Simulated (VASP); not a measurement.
OSZICAR of a VASP run on Na$_{2}$S (antifluorite):

**OSZICAR**
```
       N       E                     dE             d eps       ncg     rms          rms(c)
DAV:   1     0.132665622741E+03    0.13267E+03   -0.94991E+03   448   0.126E+03
DAV:   2    -0.780141301916E+00   -0.13345E+03   -0.13101E+03   484   0.334E+02
DAV:   3    -0.106665986350E+02   -0.98865E+01   -0.98494E+01   550   0.947E+01
DAV:   4    -0.108212168583E+02   -0.15462E+00   -0.15453E+00   538   0.129E+01
DAV:   5    -0.108249205997E+02   -0.37037E-02   -0.37034E-02   572   0.190E+00    0.369E+00
DAV:   6    -0.100166556028E+02    0.80826E+00   -0.17929E+00   512   0.665E+00    0.299E+00
DAV:   7    -0.996372830966E+01    0.52927E-01   -0.23781E-01   492   0.244E+00    0.194E+00
DAV:   8    -0.997261229718E+01   -0.88840E-02   -0.17194E-02   454   0.126E+00    0.553E-01
DAV:   9    -0.997266061933E+01   -0.48322E-04   -0.53566E-04   592   0.203E-01    0.403E-01
DAV:  10    -0.997443593280E+01   -0.17753E-02   -0.33738E-03   448   0.365E-01    0.113E-01
DAV:  11    -0.997448500166E+01   -0.49069E-04   -0.12716E-04   502   0.106E-01    0.122E-02
DAV:  12    -0.997450512017E+01   -0.20119E-04   -0.38840E-05   448   0.366E-02    0.542E-03
DAV:  13    -0.997450546226E+01   -0.34208E-06   -0.53013E-06   544   0.123E-02
   1 F= -.99745055E+01 E0= -.99745055E+01  d E =-.257513E-12
```

Q: Which electronic solver shows in the log?

A: It is blocked Davidson (ALGO = Normal, or the opening steps of other solvers). The INCAR had ALGO = Normal.

Q: Can the final energy be trusted as converged?

A: Self-consistency was reached. It stopped with EDIFF = 1E-6, NELM = 100 (PBE GGA, plane waves, VASP's PBE PAW potentials (set 64)).

The compound is Na2S in the antifluorite structure. The cell was not relaxed at this level.
